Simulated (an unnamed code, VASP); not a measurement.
# GeF2 in two plane-wave programs, part 2 of 3

One calculation is typed for both programs; each brings its own data sets. How far apart do they land? The cell is taken from a series of runs on this material, whose earlier steps may have relaxed, scaled, displaced or heated it; both programs get it as it stands.

VASP 6.6.1 and the unnamed code.

So far: The starting structure; the unnamed code: zone-centre phonons, PBE, pair 1.

### 3. VASP: zone-centre phonons, PBE, pair 1

Level of this step: PBE; plane waves and PAW (Ge_d, F) (VASP).

The same cell, functional and mesh now go to VASP, with its own data sets.

Lines of VASP's logs that name or quote its potential files are left out.

File INCAR:

```
SYSTEM = GeF2
PREC = Accurate
ENCUT = 600
EDIFF = 1E-08
NELM = 120
ISMEAR = 0
SIGMA = 0.01
LREAL = .FALSE.
ALGO = Normal
GGA = PE
NBANDS = 20
LORBIT = 11
LWAVE = .FALSE.
LCHARG = .FALSE.
ISIF = 2
IBRION = 8
LASPH = .TRUE.
GGA_COMPAT = .FALSE.
EFERMI = MIDGAP
NELMDL = -8
KPAR = 2
```

File POSCAR:

```
GeF2
1.0
    3.4853858622      0.0000000000      0.0000000000
   -1.7426929311      3.0184326986      0.0000000000
    0.0000000000      0.0000000000     27.6000000000
Ge F
1 2
Direct
    0.0000000000      0.0000000000      0.3623188406
    0.3333333333      0.6666666667      0.4004914488
    0.6666666667      0.3333333333      0.3241462324
```

File KPOINTS:

```
Automatic mesh
0
Gamma
9 9 1
0 0 0
```

The projector-augmented-wave data sets are Ge_d and F (PBE family, release 64).

Launch:

```sh
> mpirun -np 2 vasp_std
```

Numbers of over 12 decimals in the logs are rounded to 6 here.

Output:

```text
[banner, memory and clock lines left out]
running    2 mpi-ranks, on    1 nodes
 distrk:  each k-point on    1 cores,    2 groups
 distr:  one band on    1 cores,    1 groups

 POSCAR found type information on POSCAR GeF
 POSCAR found :  2 types and       3 ions
 LDA part: xc-table for (Slater+PW92), standard interpolation
 POSCAR, INCAR and KPOINTS ok, starting setup
 FFT: planning ... GRIDC
 FFT: planning ... GRID_SOFT
 FFT: planning ... GRID
 WAVECAR not read
 entering main loop
       N       E                     dE             d eps       ncg     rms          rms(c)
DAV:   1     0.282558496478E+03    0.28256E+03   -0.13018E+04   520   0.145E+03
DAV:   2     0.329620678787E+02   -0.24960E+03   -0.23541E+03   668   0.329E+02
DAV:   3    -0.142318651448E+02   -0.47194E+02   -0.47009E+02   660   0.156E+02
DAV:   4    -0.153551342296E+02   -0.11233E+01   -0.11206E+01   640   0.312E+01
DAV:   5    -0.153736433793E+02   -0.18509E-01   -0.18508E-01   656   0.394E+00
DAV:   6    -0.153739325093E+02   -0.28913E-03   -0.28913E-03   668   0.429E-01
DAV:   7    -0.153739364044E+02   -0.38951E-05   -0.38950E-05   672   0.462E-02
DAV:   8    -0.153739366189E+02   -0.21449E-06   -0.21450E-06   684   0.945E-03    0.757E+00
DAV:   9    -0.137188819917E+02    0.16551E+01   -0.94406E+00   668   0.322E+01    0.277E+00
DAV:  10    -0.137028250659E+02    0.16057E-01   -0.38400E-01   512   0.438E+00    0.159E+00
DAV:  11    -0.136931229248E+02    0.97021E-02   -0.98220E-02   540   0.332E+00    0.316E-01
DAV:  12    -0.136929219073E+02    0.20102E-03   -0.13817E-02   644   0.130E+00    0.992E-02
DAV:  13    -0.136937698233E+02   -0.84792E-03   -0.12123E-03   512   0.311E-01    0.332E-02
DAV:  14    -0.136938427121E+02   -0.72889E-04   -0.98149E-05   616   0.982E-02    0.970E-03
DAV:  15    -0.136938668960E+02   -0.24184E-04   -0.98615E-06   580   0.348E-02    0.412E-03
DAV:  16    -0.136938858511E+02   -0.18955E-04   -0.29926E-06   632   0.153E-02    0.102E-03
DAV:  17    -0.136939009477E+02   -0.15097E-04   -0.57220E-07   608   0.525E-03    0.481E-04
DAV:  18    -0.136939105720E+02   -0.96242E-05   -0.30576E-07   628   0.291E-03    0.350E-04
DAV:  19    -0.136939189982E+02   -0.84262E-05   -0.33642E-07   564   0.226E-03    0.190E-04
DAV:  20    -0.136939211377E+02   -0.21394E-05   -0.50879E-08   524   0.111E-03    0.132E-04
DAV:  21    -0.136939223608E+02   -0.12231E-05   -0.36691E-08   488   0.923E-04    0.787E-05
DAV:  22    -0.136939224439E+02   -0.83191E-07   -0.53134E-10   496   0.239E-04    0.352E-05
DAV:  23    -0.136939225251E+02   -0.81118E-07   -0.17680E-09   460   0.238E-04    0.246E-05
DAV:  24    -0.136939225336E+02   -0.85747E-08    0.55733E-11   456   0.112E-04
   1 F= -.13693923E+02 E0= -.13693923E+02  d E =0.000000E+00
 Linear response reoptimize wavefunctions to high precision
DAV:   1    -0.136939225522E+02   -0.18554E-07   -0.38732E-11   428   0.998E-05
DAV:   2    -0.136939225521E+02    0.49113E-10    0.12486E-10   404   0.473E-05
 Linear response DOF=           4
 Linear response progress:
  Degree of freedom:   1/  4
       N       E                     dE             d eps       ncg     rms          rms(c)
RMM:   1    -0.185774439371E+00   -0.18577E+00    0.24562E+00  1198   0.315E+01
RMM:   2    -0.190149708320E+00   -0.43753E-02   -0.93431E-03  1830   0.792E-01    0.799E-02
RMM:   3    -0.189722280255E+00    0.42743E-03   -0.88755E-04  1915   0.247E-01    0.425E-02
RMM:   4    -0.189180057845E+00    0.54222E-03   -0.19470E-04  1988   0.131E-01    0.774E-03
RMM:   5    -0.189166263007E+00    0.13795E-04   -0.32824E-05  2096   0.518E-02    0.297E-03
RMM:   6    -0.189155209630E+00    0.11053E-04   -0.72794E-06  2093   0.255E-02    0.663E-04
RMM:   7    -0.189157105632E+00   -0.18960E-05   -0.15421E-06  2120   0.130E-02    0.325E-04
RMM:   8    -0.189157795680E+00   -0.69005E-06   -0.47447E-06  2137   0.735E-03    0.258E-04
RMM:   9    -0.189162315049E+00   -0.45194E-05   -0.12464E-06  2159   0.433E-03    0.762E-05
RMM:  10    -0.189162173527E+00    0.14152E-06   -0.13929E-06  2144   0.278E-03    0.939E-05
RMM:  11    -0.189162202918E+00   -0.29391E-07   -0.13866E-06  2191   0.180E-03    0.132E-04
RMM:  12    -0.189162131620E+00    0.71298E-07   -0.18449E-06  2189   0.124E-03    0.171E-04
RMM:  13    -0.189161883238E+00    0.24838E-06   -0.21675E-06  2211   0.881E-04    0.213E-04
RMM:  14    -0.189161414361E+00    0.46888E-06   -0.20319E-06  2208   0.659E-04    0.272E-04
[...]
RMM:  18    -0.189164702607E+00   -0.15998E-05   -0.78583E-07  2368   0.272E-04    0.369E-06
RMM:  19    -0.189165022173E+00   -0.31957E-06   -0.52746E-07  2366   0.157E-04    0.271E-05
RMM:  20    -0.189164906999E+00    0.11517E-06   -0.36917E-07  2252   0.109E-04    0.144E-05
RMM:  21    -0.189164792980E+00    0.11402E-06   -0.26695E-07  2247   0.866E-05    0.273E-06
RMM:  22    -0.189164781234E+00    0.11746E-07   -0.19405E-07  2234   0.673E-05    0.664E-07
RMM:  23    -0.189164805093E+00   -0.23859E-07   -0.14115E-07  2122   0.556E-05    0.183E-06
RMM:  24    -0.189164794894E+00    0.10198E-07   -0.10171E-07  1985   0.472E-05    0.321E-07
RMM:  25    -0.189164790609E+00    0.42854E-08   -0.76169E-08  1935   0.413E-05    0.486E-07
 first order change of Fermi-energy  -0.27820E-04
 force on displaced ion       1 direction 1 :   1.655   0.000   0.000
 Linear response progress:
  Degree of freedom:   2/  4
       N       E                     dE             d eps       ncg     rms          rms(c)
RMM:   1    -0.212147949613E+00   -0.21215E+00    0.30022E+00   581   0.343E+01
RMM:   2    -0.216622665753E+00   -0.44747E-02   -0.11023E-02   881   0.935E-01    0.823E-02
RMM:   3    -0.216095483563E+00    0.52718E-03   -0.12402E-03   953   0.348E-01    0.873E-02
RMM:   4    -0.216027771699E+00    0.67712E-04   -0.31994E-04   971   0.148E-01    0.466E-02
RMM:   5    -0.215889745839E+00    0.13803E-03   -0.26913E-04   985   0.115E-01    0.142E-02
RMM:   6    -0.215999767948E+00   -0.11002E-03   -0.33258E-05  1046   0.360E-02    0.606E-03
RMM:   7    -0.216068652417E+00   -0.68884E-04   -0.52800E-06   997   0.145E-02    0.244E-03
RMM:   8    -0.216093734511E+00   -0.25082E-04   -0.66874E-06   971   0.994E-03    0.135E-03
RMM:   9    -0.216107269706E+00   -0.13535E-04   -0.33109E-06   986   0.707E-03    0.947E-04
RMM:  10    -0.216108408879E+00   -0.11392E-05   -0.18972E-06  1019   0.404E-03    0.428E-04
RMM:  11    -0.216105107533E+00    0.33013E-05   -0.25105E-07   978   0.212E-03    0.163E-04
RMM:  12    -0.216105551005E+00   -0.44347E-06   -0.23198E-07  1018   0.974E-04    0.110E-04
RMM:  13    -0.216106080362E+00   -0.52936E-06   -0.95634E-09  1002   0.708E-04    0.689E-05
RMM:  14    -0.216106204833E+00   -0.12447E-06    0.26693E-07  1020   0.303E-04    0.314E-05
RMM:  15    -0.216106247579E+00   -0.42746E-07    0.48666E-07  1000   0.202E-04    0.166E-05
RMM:  16    -0.216106200231E+00    0.47347E-07    0.11872E-07  1010   0.120E-04    0.764E-06
RMM:  17    -0.216106153274E+00    0.46957E-07    0.71701E-08  1000   0.840E-05    0.318E-06
RMM:  18    -0.216106174930E+00   -0.21655E-07   -0.24833E-08  1007   0.485E-05    0.182E-06
RMM:  19    -0.216106185009E+00   -0.10079E-07    0.21444E-08  1015   0.341E-05    0.632E-07
RMM:  20    -0.216106187050E+00   -0.20412E-08   -0.48023E-09   985   0.304E-05    0.387E-07
 first order change of Fermi-energy  -0.11148E-02
 force on displaced ion       1 direction 3 :  -0.000   0.000  -8.807
 Linear response progress:
  Degree of freedom:   3/  4
       N       E                     dE             d eps       ncg     rms          rms(c)
RMM:   1    -0.534128400098E+00   -0.53413E+00    0.68488E-01  3495   0.447E+00
RMM:   2    -0.529002025439E+00    0.51264E-02   -0.96120E-03  2894   0.726E-01    0.904E-02
RMM:   3    -0.530169876519E+00   -0.11679E-02   -0.52840E-04  2896   0.171E-01    0.490E-02
RMM:   4    -0.531470165525E+00   -0.13003E-02   -0.17705E-04  2858   0.987E-02    0.101E-02
RMM:   5    -0.531620967400E+00   -0.15080E-03   -0.17219E-05  3179   0.298E-02    0.375E-03
RMM:   6    -0.531535137525E+00    0.85830E-04   -0.19353E-06  3062   0.104E-02    0.741E-04
RMM:   7    -0.531549782406E+00   -0.14645E-04   -0.23661E-07  3112   0.377E-03    0.250E-04
RMM:   8    -0.531552740223E+00   -0.29578E-05   -0.57833E-08  3270   0.172E-03    0.410E-05
RMM:   9    -0.531552441042E+00    0.29918E-06    0.10386E-07  3230   0.568E-04    0.263E-05
RMM:  10    -0.531552074027E+00    0.36702E-06    0.13926E-07  3314   0.280E-04    0.754E-06
RMM:  11    -0.531552205344E+00   -0.13132E-06    0.35080E-08  3267   0.160E-04    0.360E-06
RMM:  12    -0.531552229686E+00   -0.24342E-07    0.49382E-08  3383   0.106E-04    0.294E-06
RMM:  13    -0.531552236676E+00   -0.69899E-08    0.17104E-08  3040   0.684E-05    0.380E-06
 first order change of Fermi-energy   0.38788E-04
 force on displaced ion       2 direction 1 :  -1.128   0.000   0.001
 Linear response progress:
  Degree of freedom:   4/  4
       N       E                     dE             d eps       ncg     rms          rms(c)
RMM:   1    -0.569214443096E+00   -0.56921E+00    0.59263E-01   981   0.438E+00
RMM:   2    -0.562777024010E+00    0.64374E-02   -0.11117E-02   899   0.766E-01    0.859E-02
RMM:   3    -0.563687088585E+00   -0.91006E-03   -0.55386E-04   861   0.151E-01    0.544E-02
RMM:   4    -0.564273365102E+00   -0.58628E-03   -0.18121E-04   926   0.879E-02    0.220E-02
RMM:   5    -0.564689565973E+00   -0.41620E-03   -0.61288E-05   927   0.445E-02    0.822E-03
RMM:   6    -0.564649250040E+00    0.40316E-04   -0.82201E-06   872   0.178E-02    0.325E-03
RMM:   7    -0.564583044422E+00    0.66206E-04   -0.19276E-06   964   0.814E-03    0.166E-03
RMM:   8    -0.564545766240E+00    0.37278E-04   -0.22292E-06   910   0.626E-03    0.100E-03
RMM:   9    -0.564534769374E+00    0.10997E-04   -0.58193E-07   931   0.282E-03    0.539E-04
RMM:  10    -0.564531266961E+00    0.35024E-05   -0.58000E-07   936   0.244E-03    0.331E-04
RMM:  11    -0.564524239944E+00    0.70270E-05   -0.28904E-07   972   0.158E-03    0.177E-04
RMM:  12    -0.564520914038E+00    0.33259E-05   -0.13489E-07  1015   0.975E-04    0.133E-04
RMM:  13    -0.564520570622E+00    0.34342E-06   -0.50230E-08  1010   0.574E-04    0.507E-05
RMM:  14    -0.564520376078E+00    0.19454E-06    0.54758E-08   979   0.252E-04    0.305E-05
RMM:  15    -0.564519643515E+00    0.73256E-06    0.81317E-09   998   0.224E-04    0.149E-05
RMM:  16    -0.564519644770E+00   -0.12552E-08   -0.49584E-08   996   0.115E-04    0.942E-06
 first order change of Fermi-energy  -0.22354E+01
 force on displaced ion       2 direction 3 :  -0.000   0.000  -4.877
 Linear response finished
```

Hardware: 2 MPI ranks of Intel Xeon Platinum 8259CL at 2.50GHz (Skylake/Cascade Lake), shared host.

From OUTCAR (step 3):

```text
ion  position               nearest neighbor table
   1  0.000  0.000  0.362-   2 2.27   3 2.27   2 2.27   3 2.27   3 2.27   2 2.27
   2  0.333  0.667  0.400-   1 2.27   1 2.27   1 2.27
   3  0.667  0.333  0.324-   1 2.27   1 2.27   1 2.27

  LATTYP: Found a hexagonal cell.
 ALAT       =     3.4853858622
 C/A-ratio  =     7.9187788931

 Subroutine GETGRP returns: Found 12 space group operations
 (whereof  6 operations were pure point group operations)

The static configuration has the point symmetry C_3v.
 The point group associated with its full space group is D_3d.

 Found     12 irreducible k-points:

   k-points           NKPTS =     12   k-points in BZ     NKDIM =     12   number of bands    NBANDS=     20

   dimension x,y,z NGX =    28 NGY =   28 NGZ =  224
   dimension x,y,z NGXF=    56 NGYF=   56 NGZF=  448

   ENCUT  =  600.0 eV  44.10 Ry    6.64 a.u.   6.96  6.96 55.12*2*pi/ulx,y,z

   NELECT =      28.0000    total number of electrons

 k-points in reciprocal lattice and weights: Automatic mesh
   0.00000000  0.00000000  0.00000000       0.012
   0.11111111 -0.00000000  0.00000000       0.074
   0.22222222  0.00000000  0.00000000       0.074
   0.33333333  0.00000000  0.00000000       0.074
   0.44444444  0.00000000  0.00000000       0.074
   0.11111111  0.11111111  0.00000000       0.074
   0.22222222  0.11111111  0.00000000       0.148
   0.33333333  0.11111111  0.00000000       0.148
   0.44444444  0.11111111  0.00000000       0.074
   0.22222222  0.22222222  0.00000000       0.074
   0.33333333  0.22222222  0.00000000       0.148
   0.33333333  0.33333333  0.00000000       0.025

 average (electrostatic) potential at core
       1 -84.2214       2 -84.1823       3 -84.1823

  Total        0.9888076      0.9888076     -0.0825195      0.0000000      0.0000000      0.0000000
  in kB        5.4560827      5.4560827     -0.4553293      0.0000000      0.0000000      0.0000000
  external PRESSURE =       3.4856120 kB  Pullay stress =       0.0000000 kB

  energy-cutoff  :      600.00
  volume of cell :      290.36
      direct lattice vectors                 reciprocal lattice vectors
     3.485385862  0.000000000  0.000000000     0.286912279  0.165648881  0.000000000
    -1.742692931  3.018432699  0.000000000     0.000000000  0.331297763  0.000000000
     0.000000000  0.000000000 27.600000000     0.000000000  0.000000000  0.036231884

 POSITION                                       TOTAL-FORCE (eV/Angst)
 -----------------------------------------------------------------------------------
      0.00000      0.00000     10.00000        -0.000000     -0.000000      0.000000
     -0.00000      2.01229     11.05356         0.000000      0.000000      0.010361
      1.74269      1.00614      8.94644        -0.000000     -0.000000     -0.010361
 -----------------------------------------------------------------------------------
    total drift:                                0.000001      0.000000      0.000021

 Eigenvectors and eigenvalues of the dynamical matrix
 ----------------------------------------------------

   1 f  =    9.323111 THz    58.578832 2PiTHz  310.985496 cm-1    38.557270 meV
             X         Y         Z           dx          dy          dz
      0.000000  0.000000 10.000000     0.000000    0.000000   -0.583998
     -0.000000  2.012288 11.053564    -0.000000   -0.000000    0.573998
      1.742693  1.006144  8.946436     0.000000    0.000000    0.573998

   2 f  =    8.258865 THz    51.891982 2PiTHz  275.486097 cm-1    34.155908 meV
             X         Y         Z           dx          dy          dz
      0.000000  0.000000 10.000000     0.000000    0.000000   -0.000000
     -0.000000  2.012288 11.053564    -0.000000    0.000000    0.707107
      1.742693  1.006144  8.946436     0.000000   -0.000000   -0.707107

   3 f  =    6.317412 THz    39.693467 2PiTHz  210.726166 cm-1    26.126703 meV
             X         Y         Z           dx          dy          dz
      0.000000  0.000000 10.000000    -0.000000    0.000000   -0.000000
     -0.000000  2.012288 11.053564     0.707107   -0.000003    0.000000
      1.742693  1.006144  8.946436    -0.707107    0.000003   -0.000000

   4 f  =    6.317412 THz    39.693467 2PiTHz  210.726166 cm-1    26.126703 meV
             X         Y         Z           dx          dy          dz
      0.000000  0.000000 10.000000    -0.000000   -0.000000   -0.000000
     -0.000000  2.012288 11.053564    -0.000003   -0.707107   -0.000000
      1.742693  1.006144  8.946436     0.000003    0.707107   -0.000000

   5 f  =    0.020370 THz     0.127986 2PiTHz    0.679459 cm-1     0.084242 meV
             X         Y         Z           dx          dy          dz
      0.000000  0.000000 10.000000    -0.745002    0.325897   -0.000000
     -0.000000  2.012288 11.053564    -0.377061    0.164943   -0.000000
      1.742693  1.006144  8.946436    -0.377061    0.164943   -0.000000

   6 f  =    0.020370 THz     0.127986 2PiTHz    0.679459 cm-1     0.084242 meV
             X         Y         Z           dx          dy          dz
      0.000000  0.000000 10.000000    -0.325897   -0.745002    0.000000
     -0.000000  2.012288 11.053564    -0.164943   -0.377061    0.000000
      1.742693  1.006144  8.946436    -0.164943   -0.377061    0.000000

   7 f/i=    0.024289 THz     0.152615 2PiTHz    0.810210 cm-1     0.100453 meV
             X         Y         Z           dx          dy          dz
      0.000000  0.000000 10.000000     0.000000   -0.000000   -0.811755
     -0.000000  2.012288 11.053564     0.000000   -0.000000   -0.412949
      1.742693  1.006144  8.946436     0.000000   -0.000000   -0.412949

   8 f/i=    4.055461 THz    25.481211 2PiTHz  135.275609 cm-1    16.772030 meV
             X         Y         Z           dx          dy          dz
      0.000000  0.000000 10.000000     0.000003    0.582034   -0.000000
     -0.000000  2.012288 11.053564    -0.000003   -0.574994   -0.000000
      1.742693  1.006144  8.946436    -0.000003   -0.574994   -0.000000

   9 f/i=    4.055461 THz    25.481211 2PiTHz  135.275609 cm-1    16.772030 meV
             X         Y         Z           dx          dy          dz
      0.000000  0.000000 10.000000    -0.582034    0.000003   -0.000000
     -0.000000  2.012288 11.053564     0.574994   -0.000003   -0.000000
      1.742693  1.006144  8.946436     0.574994   -0.000003   -0.000000

 ELASTIC MODULI CONTR FROM IONIC RELAXATION (kBar)
 Direction    XX          YY          ZZ          XY          YZ          ZX
 --------------------------------------------------------------------------------
 XX         -99.7444    -86.3563    -77.2218     -0.0000     13.6311      0.0000
 YY         -86.3563    -99.7444    -77.2218      0.0000    -13.6311     -0.0000
 ZZ         -77.2218    -77.2218    -64.0858     -0.0000      0.0000      0.0000
 XY          -0.0000      0.0000     -0.0000     -6.6941      0.0000     18.7814
 YZ          13.6311    -13.6311      0.0000      0.0000    -27.7570     -0.0000
 ZX           0.0000     -0.0000      0.0000     18.7814     -0.0000    -52.6946
 --------------------------------------------------------------------------------
```

### 4. Differences

Known differences besides the potentials themselves: fixed occupations in the unnamed code, narrow Gaussian smearing in VASP; the unnamed code cuts the interaction across the vacuum, VASP repeats the sheet without a dipole correction; the cutoff is 420 eV in the unnamed code and 600 eV in VASP. Total energies have different zeros and are not compared.

The two programs side by side:

```
                                                   quantity  unnamed   VASP  difference
optical mode 1 to 2 (imaginary, printed as negative) (cm⁻¹)  -142.8  -135.3        -7.6
                                 optical mode 3 to 4 (cm⁻¹)   209.5   210.7     -0.57 %
                                      optical mode 5 (cm⁻¹)   273.9   275.5     -0.57 %
                                      optical mode 6 (cm⁻¹)   315.2   311.0     +1.34 %
```

Modes are paired by rising frequency, not by their patterns, so a pair may set unlike modes beside each other; they are those without the splitting of longitudinal modes. Where the cell holds vacuum, a pressure given here is an average over it and none of the material.

(Part 2 of 3 ends here.)

[Lines on the potential files, build, host, timing and source positions are cut from VASP's logs without a mark.]

[Logs are printed without paths, hosts, clocks, repeated set-up lines and the standing remarks that a program may print on its own settings, such as how far it seeks lower states.]

[Hosts, paths, dates, database ids (printed as entryN), source tags and the programs' standing remarks are cut or masked in the printed files.]

[VASP runs that did not converge can be left out without a line of their own.]
